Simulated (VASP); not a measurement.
These are HSE06 screened hybrid, VASP's PBE PAW potentials (set 64) (plane waves; VASP) values and carry that method's errors.

VASP ran on this input.

**KPOINTS_OPT**
```
named points and PBE's band edges
8
Reciprocal
  0.000000   0.000000   0.000000 1 ! GAMMA
  0.000000   0.000000   0.500000 1 ! A
  0.333330   0.333330   0.000000 1 ! K
  0.333330   0.333330   0.500000 1 ! H
  0.500000   0.000000   0.000000 1 ! M
  0.500000   0.000000   0.500000 1 ! L
  0.000000   0.000000   0.444440 1 ! near an edge
  0.444440   0.000000   0.500000 1 ! near an edge
```

File POSCAR:
```
Na2PdC2
1
    4.5129646388     0.0000000000     0.0000000000
   -2.2564823194     3.9083417991     0.0000000000
    0.0000000000     0.0000000000     5.2673068404
Na Pd C
2 1 2
Direct
  0.3333330000   0.6666670000   0.7201272702
  0.6666670000   0.3333330000   0.2798727298
  0.0000000000   0.0000000000   0.0000000000
  0.0000000000   0.0000000000   0.6203973786
  0.0000000000   0.0000000000   0.3796026214
```

File KPOINTS:
```
Automatic mesh
0
Gamma
4 4 4
0 0 0
```

**INCAR**
```
LWAVE = F
HFSCREEN = 0.2   # 1/Angstrom
EDIFF = 1E-6
AEXX = 0.25
ISYM = 3
LCHARG = F
PREC = Accurate
ALGO = Normal
SIGMA = 0.05   # width (eV)
SYSTEM = Na2PdC2
ENCUT = 500
ISMEAR = 0   # Gaussian
LMAXMIX = 4
LREAL = F
ISIF = 2   # forces and stress, cell fixed
NELM = 60   # most electronic steps
GGA = PE   # PBE
LHFCALC = T
PRECFOCK = Fast
LASPH = T   # aspherical one-centre terms
```

POTCAR, in this order: Na_pv Pd C (PBE.64 set). Program: vasp_std. Read from the step before: WAVECAR.

The resulting files:

### OSZICAR
```
       N       E                     dE             d eps       ncg     rms          rms(c)
DAV:   1    -0.301911214622E+02   -0.30191E+02   -0.74295E-01   556   0.798E+00    0.202E+00
DAV:   2    -0.301594821483E+02    0.31639E-01   -0.21463E-01   580   0.500E+00    0.144E+00
DAV:   3    -0.301650315929E+02   -0.55494E-02   -0.22903E-02   616   0.126E+00    0.918E-01
DAV:   4    -0.301635274388E+02    0.15042E-02   -0.49730E-03   580   0.798E-01    0.514E-01
DAV:   5    -0.301635634655E+02   -0.36027E-04   -0.56478E-04   608   0.180E-01    0.317E-01
DAV:   6    -0.301634779696E+02    0.85496E-04   -0.16454E-04   592   0.115E-01    0.192E-01
DAV:   7    -0.301634651975E+02    0.12772E-04   -0.23879E-05   588   0.342E-02    0.112E-01
DAV:   8    -0.301634581659E+02    0.70315E-05   -0.61034E-06   580   0.260E-02    0.649E-02
DAV:   9    -0.301634563385E+02    0.18275E-05   -0.12523E-06   364   0.964E-03    0.384E-02
DAV:  10    -0.301634557182E+02    0.62031E-06   -0.67352E-07   296   0.631E-03
   1 F= -.30163456E+02 E0= -.30163456E+02  d E =-.662949E-18
       N       E                     dE             ncg
```

OUTCAR:
```
------------------------ aborting loop because EDIFF is reached ----------------------------------------
  FORCE on cell =-STRESS in cart. coord.  units (eV):
  Direction    XX          YY          ZZ          XY          YZ          ZX
  --------------------------------------------------------------------------------------
  Total       -0.2533528     -0.2533528     -1.4117408      0.0000000      0.0000000      0.0000000
  in kB       -4.3691125     -4.3691120    -24.3457115      0.0000000      0.0000000      0.0000000
  external PRESSURE =     -11.0279786 kB  Pullay stress =       0.0000000 kB
  volume of cell :       92.91
      direct lattice vectors                 reciprocal lattice vectors
     4.512964639  0.000000000  0.000000000     0.221583832  0.127931493  0.000000000
    -2.256482319  3.908341799  0.000000000     0.000000000  0.255862985  0.000000000
     0.000000000  0.000000000  5.267306840     0.000000000  0.000000000  0.189850341
  FREE ENERGIE OF THE ION-ELECTRON SYSTEM (eV)
  ---------------------------------------------------
  free  energy   TOTEN  =       -30.1634557182 eV

  energy  without entropy=      -30.1634557182  energy(sigma->0) =      -30.16345572

  exchange ACFDT corr.  =         0.00000000  see jH, gK, PRB 81, 115126
```
(Selected blocks of OUTCAR.)

The structure comes from a computed database's Na2PdC2 entry (P-3m1); how it stands against other phases isn't given here. It was relaxed first.
